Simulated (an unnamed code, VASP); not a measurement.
**W (W wire along [110], 8 atoms a period): VASP beside the unnamed code**

One calculation is typed for both programs; each brings its own data sets. How far apart do they land? Of the first pair: The structure shown is the start of the unnamed-code relaxation below; VASP solves that cell, so the two are compared at the walk's first step.

Main program and level: unnamed code; plane waves, with VASP 6.6.1 beside it; PBE.

## 1. Set-up

The cell holds 8 atoms: 8 W. Its edges and angles: a = 11.555 Å, b = 9.042 Å, c = 4.483 Å, α = 90.0°, β = 90.0°, γ = 90.0°. Vacuum lies along a and b. The structure's axis is c.

## 2. The unnamed code: relaxation, PBE

The unnamed code runs on its default PAW (the set named soft_2) files.

The two programs are compared at the cell with which this relaxation starts, whose forces are those of its first step.

input.yaml

```yaml
crystal:
  lattice:
    - [11.555, 0.0, 0.0]
    - [0.0, 9.042, 0.0]
    - [0.0, 0.0, 4.4830569927]
  atoms:
    - { symbol: W, position: [0.294244916, 0.62392485, 0.0] }
    - { symbol: W, position: [0.431414972, 0.376023004, 0.0] }
    - { symbol: W, position: [0.568585028, 0.62392485, 0.0] }
    - { symbol: W, position: [0.705755084, 0.376023004, 0.0] }
    - { symbol: W, position: [0.294244916, 0.376023004, 0.5] }
    - { symbol: W, position: [0.431414972, 0.62392485, 0.5] }
    - { symbol: W, position: [0.568585028, 0.376023004, 0.5] }
    - { symbol: W, position: [0.705755084, 0.62392485, 0.5] }
kpoints:
  mp_grid: { grid: [1, 1, 18] }
scf:
  occupations: { method: fermi_dirac, width: 0.05 }
hamiltonian:
  xc: pbe
relax:
  cell: { fix: [a, b, alpha, beta, gamma] }
  max_steps: 60
```

On the command line:

```console
$ dft run input.yaml --threads 8 --pin off --max-ram 16384MiB --backend cpu --events-out ev --progress --plain --runs-dir out
```

Numbers of over 12 decimals in the logs are rounded to 6 here.

The program printed:

```text
Engine: dft, aarch64-unknown-linux-gnu
Pseudopotentials: kind: paw
Pseudopotential: W, paw, valence charge 14, recommended cutoff 420 eV (normal), W.paw
Functional definition: PBE
  parameter kappa = 0.804
  parameter beta = 0.066725
  exchange = pbe_x(kappa = kappa, mu = beta*pi^2/3)
  correlation = pbe_c(beta = beta)
Crystal: 8 atoms, lattice volume = 468.391 Å³
Basis set: ecut = 420 eV, 9179 PW (Γ), exchange–correlation on 160×128×60 points (8 copies of the dense FFT grid, shifted against one another)
Bands: 68, of which v1, the nominal top of the filled ones, is band 56 counted from 1 (55 counted from 0)
Symmetry: 8 space group operations
Space group: Pccm (ITA 49), of the structure as read, at distance tolerance 7.8e-5 Å
k-points: 10 of 18
Non-local potential: W, projectors of the file, l = 0: 3, l = 1: 2, l = 2: 2, l = 3: 1
PAW form: soft (Blöchl's): semilocal exchange-correlation on the pseudo side does not see the compensation charge
PAW one-centre angular grid: W, 590 points (default); XC on 64 Gauss nodes
Initial density: superposition of atomic densities (neutral atoms: chi_scale 0, normalization atom), corrected by the library's trained network
Initial wavefunctions: pseudopotential atomic-orbital guess
Functional: x = pbe(κ = 0.804, μ = 0.219515), c = pbe(β = 0.066725)
SCF iter   1: F=—  HF=-83056.601528 eV  |F-HF|=—  |Δ(HF+E_count)|=         —  Δρ=7.61e-3  dr2=6.12e-1  ethr=1.77e-3  ⟨swp⟩=8.3  Hψ=2826  notcnv=0
preconditioner: auto → LDOS  [metal: Δε(μ)=0.016 eV  Ē_g=3.162 eV  σ=0.050 eV  W_gap=0.08  n_scr=78 (ndim 8)  ℏωp=11.9 eV  f_vac=0.494  D(μ)=16.51/eV (n_scr^D=116)  β→1.0]
SCF iter   2: F=—  HF=-83056.597593 eV  |F-HF|=—  |Δ(HF+E_count)|=   3.93e-3  Δρ=4.09e-3  dr2=1.98e-1  ethr=5.46e-4  ⟨swp⟩=2.4  Hψ=1141  notcnv=0
SCF iter   3: F=—  HF=-83056.581108 eV  |F-HF|=—  |Δ(HF+E_count)|=   1.65e-2  Δρ=9.41e-4  dr2=1.23e-2  ethr=1.76e-4  ⟨swp⟩=2.3  Hψ=1041  notcnv=0
SCF iter   4: F=—  HF=-83056.580866 eV  |F-HF|=—  |Δ(HF+E_count)|=   2.43e-4  Δρ=3.00e-4  dr2=8.00e-4  ethr=1.10e-5  ⟨swp⟩=2.0  Hψ=954  notcnv=0
SCF iter   5: F=—  HF=-83056.580937 eV  |F-HF|=—  |Δ(HF+E_count)|=   7.13e-5  Δρ=1.03e-4  dr2=1.76e-4  ethr=7.14e-7  ⟨swp⟩=2.8  Hψ=1326  notcnv=0
SCF iter   6: F=—  HF=-83056.580975 eV  |F-HF|=—  |Δ(HF+E_count)|=   3.75e-5  Δρ=4.03e-5  dr2=2.33e-5  ethr=1.58e-7  ⟨swp⟩=2.1  Hψ=934  notcnv=0
SCF iter   7: F=—  HF=-83056.581086 eV  |F-HF|=—  |Δ(HF+E_count)|=   1.11e-4  Δρ=1.68e-5  dr2=3.59e-6  ethr=2.08e-8  ⟨swp⟩=2.6  Hψ=1037  notcnv=0
SCF iter   8: F=—  HF=-83056.581088 eV  |F-HF|=—  |Δ(HF+E_count)|=   2.02e-6  Δρ=6.18e-6  dr2=7.34e-7  ethr=3.20e-9  ⟨swp⟩=2.4  Hψ=947  notcnv=0
SCF iter   9: F=-83056.581088 eV  HF=-83056.581088 eV  |F-HF|=3.40e-8  |Δ(HF+E_count)|=   3.68e-7  Δρ=2.72e-6  dr2=8.41e-8  ethr=8.93e-11  ⟨swp⟩=4.2  Hψ=2881  notcnv=0
SCF 1 converged in 9 iterations: F = -83056.581088 eV  dr2 = 8.41e-8
  greatest PAW one-centre occupation: 1.000 electrons in one spin orbital (limit 2), on the W atom at site 6 (counted from 0), in its partial waves of l = 0
relax step   1: F+E_penalty+E_count = -83056.58108787 eV  Δ(F+E_penalty+E_count) = +0.000e0 eV  max|allowed force component| = 3.035e0 eV/Å  Δτ_max = 0.0000 Å  P = -8.796 GPa  Ω = 468.391 Å³  fix = [a, b, alpha, beta, gamma]  reactions: a -8.594, b -7.787 GPa  (9 SCF iters, dr2 threshold 1.00e-7 eV, accepted)
[...]
relax step   5: F+E_penalty+E_count = -83060.21504224 eV  Δ(F+E_penalty+E_count) = -2.574e-2 eV  max|allowed force component| = 3.729e-2 eV/Å  Δτ_max = 0.0282 Å  P = -0.070 GPa  Ω = 459.442 Å³  energy of the carried Pulay correction = +8.618e-4 eV  fix = [a, b, alpha, beta, gamma]  reactions: a -0.352, b +0.090 GPa  (8 SCF iters, dr2 threshold 8.00e-7 eV, accepted)
[...]
relax step   6: F+E_penalty+E_count = -83060.21566220 eV  Δ(F+E_penalty+E_count) = -6.200e-4 eV  max|allowed force component| = 1.166e-2 eV/Å  Δτ_max = 0.0067 Å  P = -0.052 GPa  Ω = 460.000 Å³  energy of the carried Pulay correction = +8.074e-4 eV  fix = [a, b, alpha, beta, gamma]  reactions: a -0.242, b +0.070 GPa  (7 SCF iters, dr2 threshold 8.69e-8 eV, accepted)
[...]
relax step   7: F+E_penalty+E_count = -83060.21569311 eV  Δ(F+E_penalty+E_count) = -3.091e-5 eV  max|allowed force component| = 2.020e-3 eV/Å  Δτ_max = 0.0010 Å  P = -0.064 GPa  Ω = 459.992 Å³  energy of the carried Pulay correction = +8.082e-4 eV  fix = [a, b, alpha, beta, gamma]  reactions: a -0.258, b +0.063 GPa  (7 SCF iters, dr2 threshold 8.50e-9 eV, accepted)
[...]
relax step   8: F+E_penalty+E_count = -83060.21481109 eV  Δ(F+E_penalty+E_count) = +8.820e-4 eV  max|allowed force component| = 2.148e-3 eV/Å  Δτ_max = 0.0000 Å  P = -0.062 GPa  Ω = 459.992 Å³  fix = [a, b, alpha, beta, gamma]  reactions: a -0.255, b +0.066 GPa  stress off target by 4.38e-3 GPa on what of the cell is left free  SCF on the basis re-selected at this cell (its energy is not comparable with the rows above)  (5 SCF iters)
basis re-selected at this cell: Δ(F+E_penalty+E_count) = +8.820e-4 eV, ΔP = +0.002 GPa vs the last step (what re-selecting the basis moved, of the pressure what is left beyond the Pulay correction that the steps carried, after the strain that the cell walked since its last selection, with what the two solves' SCF thresholds leave and, on support functions, any second-order correction that the steps lacked; it is no m [...]
SCF converged after 5 iterations
Free energy (F): -83060.214811 eV
Harris-Foulkes:  -83060.214811 eV  (|F-HF|=1.46e-11)
Internal energy: -83060.109052 eV  (E = F + TS)
E sigma→0 (E₀):  -83060.161931 eV
Entropy (-TS):   -0.105759 eV (-13.220 meV/atom)
Fermi energy:    3.343952 eV
--- Per-component energies (eV) ---
  E_band       = -2766.646161
  E_kinetic    = 3580.296812
  E_local      = -34530.067723  (includes V_loc(G=0)·N_el)
  E_nonlocal   = 26.915744
  E_hartree    = 15521.499247
  E_xc         = -2115.697311
  E_vxc        = -1883.972350  (∫ρ·V_xc dr)
  E_paw        = -68503.761599  (= ΣΔE_a)
  E_vpaw       = -1002.815661  (= ΣTr[D̂ρ^β])
  E_aug_tail   = -0.000476  (compensation charges beyond the density's cutoff)
  E_ewald      = 2960.706254
  E_smearing   = -0.105759  (= −TS)
  E_closure    = -0.000000  (closes the sum)
  Σ components = -83060.214811   (vs F -83060.214811, Δ=0.00e0)
--- Forces (eV/Å), atoms counted from 1 ---
  atom   1  W     -0.00214825     0.00005459    -0.00000000
  atom   2  W      0.00200179    -0.00101083    -0.00000000
  atom   3  W     -0.00200179     0.00101083     0.00000000
  atom   4  W      0.00214825    -0.00005459     0.00000000
  atom   5  W     -0.00214825    -0.00005459    -0.00000000
  atom   6  W      0.00200179     0.00101083     0.00000000
  atom   7  W     -0.00200179    -0.00101083    -0.00000000
  atom   8  W      0.00214825     0.00005459     0.00000000
  max |Σ_I F_I| component: 4.34e-19 eV/Å
--- Stress (GPa, compression-positive) ---
       -0.255444      -0.000000      -0.000000
       -0.000000       0.065551      -0.000000
       -0.000000      -0.000000       0.004378
  P = ⅓ Tr σ = -0.0618 GPa (-0.618 kbar)
--- Relaxed structure (7 steps of the walk, 7 accepted, 1 SCFs on fresh bases) ---
  F+E_penalty+E_count = -83060.21481109 eV   max|allowed force component| = 2.148e-3 eV/Å   (the final SCF, on the basis selected at the relaxed cell)
  cell:  # Å, volume = 459.9920 Å³
    - [11.555, 0.0, 0.0]
    - [0.0, 9.042, 0.0]
    - [0.0, 0.0, 4.402667]
  atoms:
    - { symbol: W, position: [0.301552, 0.589184, 0.0] }
    - { symbol: W, position: [0.433728, 0.381949, 0.0] }
    - { symbol: W, position: [0.566272, 0.617998, 0.0] }
    - { symbol: W, position: [0.698448, 0.410764, 0.0] }
    - { symbol: W, position: [0.301552, 0.410764, 0.500000] }
    - { symbol: W, position: [0.433728, 0.617998, 0.500000] }
    - { symbol: W, position: [0.566272, 0.381949, 0.500000] }
    - { symbol: W, position: [0.698448, 0.589184, 0.500000] }
```

It took 27 s on 8 threads of Arm Neoverse V1, shared host.

## 3. VASP: single point, PBE, start cell, pair 1

The same cell, functional, mesh and smearing now go to VASP, with its own data sets.

Lines of VASP's logs that name or quote its potential files are left out.

INCAR

```
SYSTEM = W
PREC = Accurate
ENCUT = 520
EDIFF = 1E-06
NELM = 120
ISMEAR = -1
SIGMA = 0.05
LREAL = .FALSE.
ALGO = Normal
GGA = PE
NBANDS = 32
LASPH = .TRUE.
LORBIT = 11
LWAVE = .FALSE.
LCHARG = .FALSE.
ISIF = 2
GGA_COMPAT = .FALSE.
KPAR = 2
```

POSCAR

```
W
1.0
   11.5550000000      0.0000000000      0.0000000000
    0.0000000000      9.0420000000      0.0000000000
    0.0000000000      0.0000000000      4.4830570000
W
8
Direct
    0.2942449156      0.6239247954      0.0000000000
    0.4314149719      0.3760230038      0.0000000000
    0.5685850281      0.6239247954      0.0000000000
    0.7057550844      0.3760230038      0.0000000000
    0.2942449156      0.3760230038      0.4999998885
    0.4314149719      0.6239247954      0.4999998885
    0.5685850281      0.3760230038      0.4999998885
    0.7057550844      0.6239247954      0.4999998885
```

KPOINTS

```
Automatic mesh
0
Gamma
1 1 18
0 0 0
```

Potentials, in the order of the species: W (PBE family, release 64).

On the command line:

```console
$ mpirun -np 2 vasp_std
```

The program printed:

```text
[banner, memory and clock lines left out]
running    2 mpi-ranks, on    1 nodes
 distrk:  each k-point on    1 cores,    2 groups
 distr:  one band on    1 cores,    1 groups

 POSCAR found type information on POSCAR W
 POSCAR found :  1 types and       8 ions
 LDA part: xc-table for (Slater+PW92), standard interpolation
 POSCAR, INCAR and KPOINTS ok, starting setup
 FFT: planning ... GRIDC
 FFT: planning ... GRID_SOFT
 FFT: planning ... GRID
 WAVECAR not read
 entering main loop
       N       E                     dE             d eps       ncg     rms          rms(c)
DAV:   1     0.195440272142E+03    0.19544E+03   -0.16130E+04   640   0.114E+03
DAV:   2    -0.505943191946E+02   -0.24603E+03   -0.22390E+03   912   0.197E+02
DAV:   3    -0.884380785593E+02   -0.37844E+02   -0.35887E+02   888   0.762E+01
DAV:   4    -0.912285806330E+02   -0.27905E+01   -0.27033E+01  1056   0.191E+01
DAV:   5    -0.913693508511E+02   -0.14077E+00   -0.13807E+00  1016   0.404E+00    0.377E+01
DAV:   6    -0.873298239117E+02    0.40395E+01   -0.79742E+01  1088   0.252E+01    0.204E+01
DAV:   7    -0.879112942454E+02   -0.58147E+00   -0.11742E+02  1128   0.341E+01    0.158E+01
DAV:   8    -0.817456004319E+02    0.61657E+01   -0.44315E+01  1104   0.197E+01    0.319E+00
DAV:   9    -0.818347111718E+02   -0.89111E-01   -0.18388E+00  1056   0.512E+00    0.192E+00
DAV:  10    -0.818045394731E+02    0.30172E-01   -0.17156E-01  1136   0.159E+00    0.110E+00
DAV:  11    -0.817988335848E+02    0.57059E-02   -0.36480E-02  1096   0.773E-01    0.442E-01
DAV:  12    -0.817967201319E+02    0.21135E-02   -0.20714E-02  1112   0.496E-01    0.278E-01
DAV:  13    -0.817991990928E+02   -0.24790E-02   -0.33217E-03  1016   0.223E-01    0.745E-02
DAV:  14    -0.818007006273E+02   -0.15015E-02   -0.29381E-03  1144   0.153E-01    0.784E-02
DAV:  15    -0.818016254562E+02   -0.92483E-03   -0.94125E-04  1024   0.123E-01    0.273E-02
DAV:  16    -0.818020742064E+02   -0.44875E-03   -0.27386E-04   832   0.713E-02    0.156E-02
DAV:  17    -0.818021222174E+02   -0.48011E-04   -0.48967E-05  1048   0.311E-02    0.753E-03
DAV:  18    -0.818021344438E+02   -0.12226E-04   -0.24146E-05   944   0.212E-02    0.460E-03
DAV:  19    -0.818021357420E+02   -0.12983E-05   -0.52307E-06   776   0.100E-02    0.160E-03
DAV:  20    -0.818021367107E+02   -0.96869E-06   -0.22450E-06   616   0.620E-03
   1 F= -.81802137E+02 E0= -.81733156E+02  d E =-.137962E+00
```

Parts of OUTCAR (step 3):

```text
ion  position               nearest neighbor table
   1  0.294  0.624  0.000-   2 2.75   6 2.75   6 2.75   5 3.17   3 3.17   5 3.17
   2  0.431  0.376  0.000-   3 2.75   7 2.75   1 2.75   5 2.75   7 2.75   5 2.75   6 3.17   4 3.17
                             6 3.17
   3  0.569  0.624  0.000-   2 2.75   6 2.75   4 2.75   8 2.75   6 2.75   8 2.75   7 3.17   1 3.17
                             7 3.17
   4  0.706  0.376  0.000-   3 2.75   7 2.75   7 2.75   8 3.17   2 3.17   8 3.17
   5  0.294  0.376  0.500-   6 2.75   2 2.75   2 2.75   1 3.17   7 3.17   1 3.17
   6  0.431  0.624  0.500-   7 2.75   3 2.75   5 2.75   1 2.75   3 2.75   1 2.75   2 3.17   8 3.17
                             2 3.17
   7  0.569  0.376  0.500-   6 2.75   2 2.75   8 2.75   4 2.75   2 2.75   4 2.75   3 3.17   5 3.17
                             3 3.17
   8  0.706  0.624  0.500-   7 2.75   3 2.75   3 2.75   4 3.17   6 3.17   4 3.17

  LATTYP: Found a simple orthorhombic cell.
 ALAT       =     4.4830570000
 B/A-ratio  =     2.0169272887
 C/A-ratio  =     2.5774822850

 Subroutine GETGRP returns: Found  8 space group operations
 (whereof  2 operations were pure point group operations)

The static configuration has the point symmetry C_1h.
 The point group associated with its full space group is D_2h.

 Found     10 irreducible k-points:

   k-points           NKPTS =     10   k-points in BZ     NKDIM =     10   number of bands    NBANDS=     32

   dimension x,y,z NGX =    90 NGY =   70 NGZ =   36
   dimension x,y,z NGXF=   180 NGYF=  140 NGZF=   72

   ENCUT  =  520.0 eV  38.22 Ry    6.18 a.u.  21.48 16.81  8.34*2*pi/ulx,y,z

   NELECT =      48.0000    total number of electrons

 k-points in reciprocal lattice and weights: Automatic mesh
   0.00000000  0.00000000  0.00000000       0.056
   0.00000000  0.00000000  0.05555556       0.111
   0.00000000  0.00000000  0.11111111       0.111
   0.00000000  0.00000000  0.16666667       0.111
   0.00000000  0.00000000  0.22222222       0.111
   0.00000000  0.00000000  0.27777778       0.111
   0.00000000  0.00000000  0.33333333       0.111
   0.00000000  0.00000000  0.38888889       0.111
   0.00000000  0.00000000  0.44444444       0.111
   0.00000000  0.00000000  0.50000000       0.056

 average (electrostatic) potential at core
       1 -46.5360       2 -46.5072       3 -46.5072       4 -46.5360       5 -46.5360
       6 -46.5072       7 -46.5072       8 -46.5360

 E-fermi :  -0.7326

 k-point     1 :       0.0000    0.0000    0.0000
  band No.  band energies     occupation
    ...
     21      -1.1584      1.99960
     22      -1.1572      1.99959
     23      -1.0881      1.99837
     24      -0.9188      1.95284
     25      -0.8079      1.63691
     26      -0.2835      0.00025
     27      -0.1809      0.00003
     28      -0.0785      0.00000
     29       0.1684      0.00000
     30       0.1749      0.00000
    ...

 k-point     2 :       0.0000    0.0000    0.0556
  band No.  band energies     occupation
    ...
     21      -1.2062      1.99985
     22      -1.1223      1.99918
     23      -1.0623      1.99726
     24      -0.8972      1.92827
     25      -0.7962      1.56175
     26      -0.2834      0.00025
     27      -0.1803      0.00003
     28      -0.0755      0.00000
     29       0.1057      0.00000
     30       0.1884      0.00000
    ...

 k-point     3 :       0.0000    0.0000    0.1111
  band No.  band energies     occupation
    ...
     21      -1.3247      1.99999
     22      -1.0498      1.99649
     23      -0.9783      1.98542
     24      -0.8323      1.75998
     25      -0.7479      1.15101
     26      -0.3357      0.00071
     27      -0.1619      0.00002
     28      -0.0500      0.00000
     29       0.0664      0.00000
     30       0.2267      0.00000
    ...

  Total      -27.1194857    -24.2813882    -31.7301194     -0.0000000      0.0000000      0.0000000
  in kB      -92.7648227    -83.0568356   -108.5359409     -0.0000000      0.0000000      0.0000000
  external PRESSURE =     -94.7858664 kB  Pullay stress =       0.0000000 kB

  energy-cutoff  :      520.00
  volume of cell :      468.39
      direct lattice vectors                 reciprocal lattice vectors
    11.555000000  0.000000000  0.000000000     0.086542622  0.000000000  0.000000000
     0.000000000  9.042000000  0.000000000     0.000000000  0.110595001  0.000000000
     0.000000000  0.000000000  4.483057000     0.000000000  0.000000000  0.223062076

 POSITION                                       TOTAL-FORCE (eV/Angst)
 -----------------------------------------------------------------------------------
      3.40000      5.64153      0.00000         3.239467     -3.055072      0.000000
      4.98500      3.40000      0.00000        -1.275408      2.403153      0.000000
      6.57000      5.64153      0.00000         1.275408     -2.403153      0.000000
      8.15500      3.40000      0.00000        -3.239467      3.055072      0.000000
      3.40000      3.40000      2.24153         3.239467      3.055072      0.000000
      4.98500      5.64153      2.24153        -1.275408     -2.403153      0.000000
      6.57000      3.40000      2.24153         1.275408      2.403153      0.000000
      8.15500      5.64153      2.24153        -3.239467     -3.055072     -0.000000
 -----------------------------------------------------------------------------------
    total drift:                                0.000000      0.000000      0.000045

  FREE ENERGIE OF THE ION-ELECTRON SYSTEM (eV)
  ---------------------------------------------------
  free  energy   TOTEN  =       -81.8021367107 eV

  energy  without entropy=      -81.6641752085  energy(sigma->0) =      -81.73315596

 total charge
# of ion       s       p       d       tot
------------------------------------------
    1        0.645   0.253   3.901   4.800
    2        0.666   0.514   3.966   5.146
    3        0.666   0.514   3.966   5.146
    4        0.645   0.253   3.901   4.800
    5        0.645   0.253   3.901   4.800
    6        0.666   0.514   3.966   5.146
    7        0.666   0.514   3.966   5.146
    8        0.645   0.253   3.901   4.800
--------------------------------------------------
tot          5.243   3.068  31.470  39.781

[... 3 further parts left out ...]
```

(Continued in part 2 of 2.)

[Lines on the potential files, build, host, timing and source positions are cut from VASP's logs without a mark.]

[Logs are printed without paths, hosts, clocks, repeated set-up lines and the standing remarks that a program may print on its own settings, such as how far it seeks lower states.]

[Hosts, paths, dates, database ids (printed as entryN), source tags and the programs' standing remarks are cut or masked in the printed files.]

[VASP runs that did not converge can be left out without a line of their own.]
